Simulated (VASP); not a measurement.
The input files of a VASP run:

File POSCAR:
```
AlB2
1
    1.4989123012    -2.5961918021    -0.0000000000
    1.4989123012     2.5961918021    -0.0000000000
   -0.0000000000     0.0000000000     3.2711060826
Al B
1 2
Direct
  0.0000000000   0.0000000000   1.0000000000
  0.3333330000   0.6666670000   0.5000000000
  0.6666670000   0.3333330000   0.5000000000
```

**INCAR**
```
SYSTEM = AlB2
ISMEAR = -5   # tetrahedra, Bloechl
EDIFF = 1E-7
NEDOS = 601
ISIF = 2
NELM = 100
LEFG = .TRUE.
LCHARG = .TRUE.
LORBIT = 11   # lm-projected
ENCUT = 520   # plane-wave cut-off (eV)
LREAL = .FALSE.   # projection in real space or not
LWAVE = .FALSE.
ALGO = Normal
PREC = Accurate
GGA = PS   # PBEsol
LASPH = .TRUE.   # aspherical one-centre terms
```

KPOINTS:
```
Automatic mesh
0
Gamma
13 13 11
0 0 0
```

POTCAR, in this order: Al B (PBE.64 set). Program: vasp_std.

Question: Write an equivalent input for the unnamed code.

Answer: One equivalent input (not run):
Unnamed-code input:
```yaml
crystal:
  lattice:
    - [1.4989123, -2.5961918, 0.0000000]
    - [1.4989123, 2.5961918, 0.0000000]
    - [0.0000000, 0.0000000, 3.2711061]
  atoms:
    - { symbol: Al, position: [0.0000000, 0.0000000, 1.0000000] }
    - { symbol: B, position: [0.3333330, 0.6666670, 0.5000000] }
    - { symbol: B, position: [0.6666670, 0.3333330, 0.5000000] }
kpoints:
  mp_grid: { grid: [13, 13, 11] }
hamiltonian:
  xc: pbesol
  pseudopotentials: { kind: paw }
scf:
  occupations: { method: tetrahedron }
  max_iter: 100
output: { forces: true, stress: true, eigenvalues: true }
```
What does not carry over: each code has its own PAW files, so the cut-off isn't converted (ENCUT is set for VASP's; basis.ecutwfc is left out, and the unnamed code then takes the one that its files recommend); the unnamed code stops its SCF on the density residual and VASP on the energy change (EDIFF); the field gradients of LEFG aren't asked of the other code.

The compound is AlB2 in the AlB2 type structure. It was relaxed first.
